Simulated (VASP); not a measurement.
# CsInH4 (C222) in VASP: vibrations by perturbation theory with PBEsol

Aim: the vibrations by perturbation theory of CsInH4 with PBEsol.

All numbers are computed with VASP 6.6.1; they aren't measurements. Logs are shortened: lines on timing, memory, paths and dates and some standing lists are left out, and cuts for length are marked.

### Step 1. The cell of the first run

The typed cell holds 6 atoms: a = 5.195 Å, b = 5.195 Å, c = 4.654 Å, α = 90.00°, β = 90.00°, γ = 90.01°.

### Step 2. Vibrations by perturbation theory, PBEsol

INCAR

```
SYSTEM = CsInH4
PREC = Accurate
ENCUT = 520
EDIFF = 1E-8
ISMEAR = 0
SIGMA = 0.01
LREAL = .FALSE.
LASPH = .TRUE.
NELM = 100
ALGO = Normal
ISIF = 2
LWAVE = .FALSE.
LCHARG = .TRUE.
GGA = PS
IBRION = 8
NSW = 1
LEPSILON = .TRUE.
```

KPOINTS

```
regular mesh
0
G
  4 4 4
  0 0 0
```

POSCAR

```
CsInH4
1.0
    3.6728192677     -3.6736849160      0.0000000000
    3.6728192677      3.6736849160      0.0000000000
    0.0000000000      0.0000000000      4.6544481721
Cs In H
1 1 4
Direct
    0.0000000000      0.0000000000      0.0000000000
    0.5000000000      0.5000000000      0.5000000000
    0.7780561888      0.5000162742      0.7184969466
    0.2219438112      0.4999837258      0.7184969466
    0.4999837258      0.2219438112      0.2815030534
    0.5000162742      0.7780561888      0.2815030534
```

Potentials or basis: VASP PAW PBE potentials, release 64 (Cs_sv, In_d, H).

The run is started by

```console
$ cat potpaw_PBE.64/Cs_sv/POTCAR potpaw_PBE.64/In_d/POTCAR potpaw_PBE.64/H/POTCAR > POTCAR
$ mpirun -np 1 vasp_std > vasp.out
```

OUTCAR:

```text
SYSTEM = CsInH4
   PREC = Accurate
   ENCUT = 520
   EDIFF = 1E-8
   ISMEAR = 0
   LREAL = .FALSE.
   LASPH = .TRUE.
   NELM = 100
   ISIF = 2
   GGA = PS
   IBRION = 8
   NSW = 1
   LEPSILON = .TRUE.

 ion  position               nearest neighbor table
   1  0.000  0.000  0.000-
   2  0.500  0.500  0.500-   3 1.77   4 1.77   5 1.77   6 1.77
   3  0.778  0.500  0.718-   2 1.77
   4  0.222  0.500  0.718-   2 1.77
   5  0.500  0.222  0.282-   2 1.77
   6  0.500  0.778  0.282-   2 1.77

  LATTYP: Found a base centered orthorhombic cell.
 ALAT       =     7.3456385354
 B/A-ratio  =     1.0002356904
 C/A-ratio  =     0.6336342511

  Lattice vectors:

 A1 = (   3.6728192677,  -3.6736849160,   0.0000000000)
 A2 = (   3.6728192677,   3.6736849160,   0.0000000000)
 A3 = (   0.0000000000,   0.0000000000,   4.6544481721)

Analysis of symmetry for initial positions (statically):
=====================================================================
 Subroutine PRICEL returns:
 Original cell was already a primitive cell.

[... 751 lines left out ...]
  1Y     0.000000   -0.754757    0.000000    0.000000    0.591675    0.000000    0.056597    0.040770   -0.010662    0.056597    0.040770    0.010662   -0.056597    0.040770    0.010662   -0.056597    0.040770   -0.010662
  1Z     0.000000    0.000000   -0.397393    0.000000    0.000000    0.412232    0.036453   -0.035954   -0.003710   -0.036453    0.035954   -0.003710    0.036453    0.035954   -0.003710   -0.036453   -0.035954   -0.003710
  2X     0.587199    0.000000    0.000000  -13.014295    0.000000    0.000000    3.106774   -2.420694    2.539062    3.106774   -2.420694   -2.539062    3.106774    2.420694    2.539062    3.106774    2.420694   -2.539062
  2Y     0.000000    0.586302    0.000000    0.000000  -13.016388    0.000000   -2.420813    3.107522   -2.539575   -2.420813    3.107522    2.539575    2.420813    3.107522    2.539575    2.420813    3.107522   -2.539575
  2Z     0.000000    0.000000    0.402889    0.000000    0.000000  -12.469151    2.603358   -2.603705    3.016565   -2.603358    2.603705    3.016565    2.603358    2.603705    3.016565   -2.603358   -2.603705    3.016565
  3X     0.037034    0.049874    0.039071    3.118945   -2.401975    2.585934   -3.767084    2.798862   -2.933394    0.324221   -0.440411    0.185708    0.303845   -0.246222    0.345402   -0.016961    0.239871   -0.222720
  3Y     0.057016    0.041770   -0.035965   -2.421504    3.111586   -2.604852    2.803009   -3.762601    2.938050   -0.438855    0.323554   -0.182091    0.243447   -0.017906    0.227085   -0.243114    0.303597   -0.342227
  3Z     0.010714   -0.011056   -0.000694    2.540228   -2.540119    3.022474   -2.938125    2.938144   -3.711468   -0.182252    0.182266    0.041383    0.342483   -0.227001    0.324328    0.226951   -0.342235    0.323978
  4X     0.037034    0.049874   -0.039071    3.118945   -2.401975   -2.585934    0.324221   -0.440411   -0.185708   -3.767084    2.798862    2.933394   -0.016961    0.239871    0.222720    0.303845   -0.246222   -0.345402
  4Y     0.057016    0.041770    0.035965   -2.421504    3.111586    2.604852   -0.438855    0.323554    0.182091    2.803009   -3.762601   -2.938050   -0.243114    0.303597    0.342227    0.243447   -0.017906   -0.227085
  4Z    -0.010714    0.011056   -0.000694   -2.540228    2.540119    3.022474    0.182252   -0.182266    0.041383    2.938125   -2.938144   -3.711468   -0.226951    0.342235    0.323978   -0.342483    0.227001    0.324328
  5X     0.037034   -0.049874    0.039071    3.118945    2.401975    2.585934    0.303845    0.246222    0.345402   -0.016961   -0.239871   -0.222720   -3.767084   -2.798862   -2.933394    0.324221    0.440411    0.185708
  5Y    -0.057016    0.041770    0.035965    2.421504    3.111586    2.604852   -0.243447   -0.017906   -0.227085    0.243114    0.303597    0.342227   -2.803009   -3.762601   -2.938050    0.438855    0.323554    0.182091
  5Z     0.010714    0.011056   -0.000694    2.540228    2.540119    3.022474    0.342483    0.227001    0.324328    0.226951    0.342235    0.323978   -2.938125   -2.938144   -3.711468   -0.182252   -0.182266    0.041383
  6X     0.037034   -0.049874   -0.039071    3.118945    2.401975   -2.585934   -0.016961   -0.239871    0.222720    0.303845    0.246222   -0.345402    0.324221    0.440411   -0.185708   -3.767084   -2.798862    2.933394
  6Y    -0.057016    0.041770   -0.035965    2.421504    3.111586   -2.604852    0.243114    0.303597   -0.342227   -0.243447   -0.017906    0.227085    0.438855    0.323554   -0.182091   -2.803009   -3.762601    2.938050
  6Z    -0.010714   -0.011056   -0.000694   -2.540228   -2.540119    3.022474   -0.226951   -0.342235    0.323978   -0.342483   -0.227001    0.324328    0.182252    0.182266    0.041383    2.938125    2.938144   -3.711468

 Eigenvectors and eigenvalues of the dynamical matrix
 ----------------------------------------------------

   1 f  =   49.544400 THz   311.296646 2PiTHz 1652.623295 cm-1   204.899082 meV
             X         Y         Z           dx          dy          dz
      0.000000  0.000000  0.000000     0.000000    0.000000   -0.000000
      3.672819  0.000000  2.327224    -0.000000   -0.000000   -0.000000
      4.694129 -1.021431  3.344207     0.288465   -0.288320    0.289240
      2.651509  1.021431  3.344207    -0.288465    0.288320    0.289240
      2.651509 -1.021431  1.310241    -0.288465   -0.288320   -0.289240
      4.694129  1.021431  1.310241     0.288465    0.288320   -0.289240
[... 145 lines left out ...]
  18 f/i=    0.014598 THz     0.091724 2PiTHz    0.486948 cm-1     0.060374 meV
             X         Y         Z           dx          dy          dz
      0.000000  0.000000  0.000000     0.720499   -0.000000    0.000000
      3.672819  0.000000  2.327224     0.681730   -0.000000    0.000000
      4.694129 -1.021431  3.344207     0.063487   -0.000641   -0.000549
      2.651509  1.021431  3.344207     0.063487   -0.000641    0.000549
      2.651509 -1.021431  1.310241     0.063487    0.000641   -0.000549
      4.694129  1.021431  1.310241     0.063487    0.000641    0.000549

--------------------------------------------------------------------------------------------------------

 MACROSCOPIC STATIC DIELECTRIC TENSOR IONIC CONTRIBUTION
 ------------------------------------------------------
           5.339969     0.000000     0.000000
           0.000000     5.137596    -0.000000
           0.000000    -0.000000     6.568886
 ------------------------------------------------------

 ELASTIC MODULI CONTR FROM IONIC RELAXATION (kBar)
 Direction    XX          YY          ZZ          XY          YZ          ZX
 --------------------------------------------------------------------------------
 XX        -157.5236   -100.0108   -129.6260     -0.0000      0.0000      0.0000
 YY        -100.0108   -154.5119   -128.4107     -0.0000     -0.0000      0.0000
 ZZ        -129.6260   -128.4107   -185.3867     -0.0000     -0.0000     -0.0000
 XY           0.0000      0.0000     -0.0000   -149.0349      0.0000     -0.0000
 YZ           0.0000      0.0000     -0.0000      0.0000   -364.3613     -0.0000
 ZX           0.0000      0.0000     -0.0000      0.0000     -0.0000   -328.7538
 --------------------------------------------------------------------------------

 PIEZOELECTRIC TENSOR IONIC CONTR  for field in x, y, z        (C/m^2)
          XX          YY          ZZ          XY          YZ          ZX
  --------------------------------------------------------------------------------
  x    -0.00000    -0.00000     0.00000     0.00000     0.18598     0.00000
  y     0.00000     0.00000     0.00000     0.00000     0.00000     0.12184
  z     0.00000    -0.00000     0.00000    -0.38274     0.00000     0.00000
```

stdout:

```text
POSCAR found type information on POSCAR CsInH
 POSCAR found :  3 types and       6 ions
 scaLAPACK will be used
 -----------------------------------------------------------------------------
|                                                                             |
|                                                                             |
|     You enforced a specific xc type in the INCAR file but a different       |
[... 67 lines left out ...]
 force on displaced ion       3 direction 2 :   2.803  -3.763   2.938
 Born effective charge ion    3 direction 2 :   0.121  -0.642   0.149
 Linear response progress:
 first order change of Fermi-energy   0.71857E+01
 force on displaced ion       3 direction 3 :  -2.938   2.938  -3.711
 Born effective charge ion    3 direction 3 :  -0.192   0.192  -0.619
 Born effective charges drift removed
 Linear response finished
```

Run time: 44 min. Hardware: 1 thread of Intel Xeon 8259CL, shared host; peak memory 0.51 GiB.

What came out:

| Property | Result |
| --- | --- |
| Electronic dielectric tensor (diagonal) | 3.19, 3.19, 2.89 |
| Born charges (mean of the diagonal) | Cs +1.30; In +1.22; H -0.63 e |
| Highest phonon frequency at Γ | 1653 cm⁻¹ |

Phonon frequencies in cm⁻¹ (negative: imaginary):
```csv
q point,frequencies
"(0.000, 0.000, 0.000)",0 0 0 41 46 48 105 108 110 504 583 584 626 671 1603 1603 1623 1653
```

Electronic dielectric tensor:
```
3.19 0.00 0.00
0.00 3.19 0.00
0.00 0.00 2.89
```

Born effective charge tensors (e):
atom 1, Cs
```
1.37 0.00 0.00
0.00 1.37 0.00
0.00 0.00 1.15
```
atom 2, In
```
1.17 0.00 0.00
0.00 1.17 0.00
0.00 0.00 1.32
```
atom 3, H
```
-0.64  0.12 -0.19
 0.12 -0.64  0.19
-0.15  0.15 -0.62
```
atom 4, H
```
-0.64  0.12  0.19
 0.12 -0.64 -0.19
 0.15 -0.15 -0.62
```
atom 5, H
```
-0.64 -0.12 -0.19
-0.12 -0.64 -0.19
-0.15 -0.15 -0.62
```
atom 6, H
```
-0.64 -0.12  0.19
-0.12 -0.64  0.19
 0.15  0.15 -0.62
```

Caveat: spin-orbit coupling is left out, which moves the levels of the heavy elements.
